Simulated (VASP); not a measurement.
A convergence study with VASP on Al3Sc (L1_2): one setting is varied, all else stays as given below, so the limit is that of these other settings.

```
Al3Sc
1.0
    4.10000     0.00000     0.00000
    0.00000     4.10000     0.00000
    0.00000     0.00000     4.10000
Sc Al
1 3
Cartesian
  0.00000   0.00000   0.00000
  0.00000   2.05000   2.05000
  2.05000   0.00000   2.05000
  2.05000   2.05000   0.00000
```

Computed with PBE GGA, VASP's PBE PAW potentials (set 64) (plane waves; VASP). The tightest run used: 550 eV cut-off, 16×16×16 Γ-centred mesh, tetrahedra with Blöchl corrections, potentials Sc_sv Al.

```json
[
 {"setting": "3×3×3 mesh", "E (eV/atom)": "-4.7978", "pressure (GPa)": "0.42", "irreducible k-points": "4"},
 {"setting": "4×4×4 mesh", "E (eV/atom)": "-4.8388", "pressure (GPa)": "0.60", "irreducible k-points": "10"},
 {"setting": "5×5×5 mesh", "E (eV/atom)": "-4.8287", "pressure (GPa)": "0.40", "irreducible k-points": "10"},
 {"setting": "6×6×6 mesh", "E (eV/atom)": "-4.8277", "pressure (GPa)": "0.41", "irreducible k-points": "20"},
 {"setting": "7×7×7 mesh", "E (eV/atom)": "-4.8256", "pressure (GPa)": "0.27", "irreducible k-points": "20"}
]
```

Question: These are the cheaper rows. Estimate the results at 16×16×16 mesh, and how far the last row shown lies from them.

Answer: 
| quantity | tightest run | last row shown is off by |
|---|---|---|
| E (eV/atom) | -4.8248 | -0.0008 |
| pressure (GPa) | 0.37 | -0.10 |

The compound is Al3Sc in the L1_2 structure. The cell was not relaxed at this level.
